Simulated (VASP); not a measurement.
Output of a VASP run:

**OUTCAR**
```


 HEAD OF MICROSCOPIC STATIC DIELECTRIC TENSOR (INDEPENDENT PARTICLE, excluding Hartree and local field effects)
 ------------------------------------------------------
           4.695730     0.000000    -0.000000
           0.000000     4.695729    -0.000000
          -0.000000    -0.000000     3.700292
 ------------------------------------------------------

 MACROSCOPIC STATIC DIELECTRIC TENSOR (including local field effects in DFT)
 ------------------------------------------------------
           3.911860     0.000000     0.000000
           0.000000     3.911859     0.000000
           0.000000     0.000000     3.352785
 ------------------------------------------------------

 PIEZOELECTRIC TENSOR (including local field effects)  for field in x, y, z        (e  Angst)
          XX          YY          ZZ          XY          YZ          ZX
  --------------------------------------------------------------------------------
  x     0.00000     0.00000     0.00000     0.83597     0.00000     0.83504
  y     0.83597    -0.83597     0.00000     0.00000     0.83502     0.00000
  z    -0.44036    -0.44036    -0.67346     0.00000     0.00000     0.00000

 PIEZOELECTRIC TENSOR (including local field effects)  for field in x, y, z        (C/m^2)
          XX          YY          ZZ          XY          YZ          ZX
  --------------------------------------------------------------------------------
  x     0.00000     0.00000     0.00000     0.14597     0.00000     0.14581
  y     0.14597    -0.14597     0.00000     0.00000     0.14581     0.00000
  z    -0.07689    -0.07689    -0.11760     0.00000     0.00000     0.00000

 BORN EFFECTIVE CHARGES (including local field effects) (in |e|, cummulative output)
 ---------------------------------------------------------------------------------
 ion    1
    1     1.24340     0.00000     0.00000
    2     0.00000     1.24340     0.00000
    3     0.00000     0.00000     1.18124
 ion    2
    1     4.29285     0.00000     0.00000
    2     0.00000     4.29285     0.00000
    3     0.00000     0.00000     3.04370
 ion    3
    1    -0.97003     0.00000     0.00000
    2     0.00000    -2.72080     1.21214
    3     0.00000     0.53737    -1.40831
 ion    4
    1    -2.28311    -0.75811    -1.04974
    2    -0.75811    -1.40773    -0.60607
    3    -0.46537    -0.26868    -1.40831
 ion    5
    1    -2.28311     0.75811     1.04974
    2     0.75811    -1.40773    -0.60607
    3     0.46537    -0.26868    -1.40831

   1 f  =   19.698869 THz   123.771647 2PiTHz  657.083556 cm-1    81.467941 meV

   2 f  =   18.501490 THz   116.248293 2PiTHz  617.143292 cm-1    76.515982 meV

   3 f  =   18.501490 THz   116.248287 2PiTHz  617.143262 cm-1    76.515978 meV

   4 f  =    9.671177 THz    60.765794 2PiTHz  322.595725 cm-1    39.996754 meV

   5 f  =    8.387330 THz    52.699149 2PiTHz  279.771217 cm-1    34.687194 meV

   6 f  =    8.387330 THz    52.699147 2PiTHz  279.771207 cm-1    34.687193 meV

   7 f  =    5.215151 THz    32.767758 2PiTHz  173.958699 cm-1    21.568120 meV

   8 f  =    5.215150 THz    32.767757 2PiTHz  173.958694 cm-1    21.568120 meV

   9 f  =    3.608476 THz    22.672725 2PiTHz  120.365811 cm-1    14.923452 meV
...
```
(Selected blocks of OUTCAR.)

POSCAR:
```
KIO3
1
    3.1527970000     1.8202680000     2.6647140000
   -3.1527970000     1.8202680000     2.6647140000
    0.0000000000    -3.6405360000     2.6647140000
K I O
1 1 3
Direct
  0.0083300000   0.0083300000   0.0083300000
  0.5068500000   0.5068500000   0.5068500000
  0.5454150000   0.5454150000   0.0990900000
  0.0990900000   0.5454150000   0.5454150000
  0.5454150000   0.0990900000   0.5454150000
```

Problem. Write an INCAR and KPOINTS that could have produced this output.

Solution. This is not unique; one that fits is the input of the run itself, LDA (Ceperley-Alder, Perdew-Zunger), plane waves, VASP's LDA PAW potentials (set 64).

### INCAR
```
SYSTEM = KIO3
PREC = Accurate; ENCUT = 400; LREAL = F
LASPH = T
EDIFF = 1E-8; NELM = 100; ALGO = Normal
LMAXMIX = 4
ISMEAR = 0; SIGMA = 0.01
IBRION = 8; NSW = 1; ISIF = 2
LWAVE = F; LCHARG = F
LEPSILON = T
```

**KPOINTS**
```
K-points
0
Gamma
5 5 5
0 0 0
```

POTCAR, in this order: K_sv I O (LDA.64 set). Program: vasp_std.

The structure comes from a computed database's KIO3 entry (R3m); how it stands against other phases isn't given here. The cell was not relaxed at this level. The run is one of a series of settings (EDIFF = 1E-8, IBRION = 8, LEPSILON = .TRUE., NSW = 1 against the base run), some of them coarse on purpose.
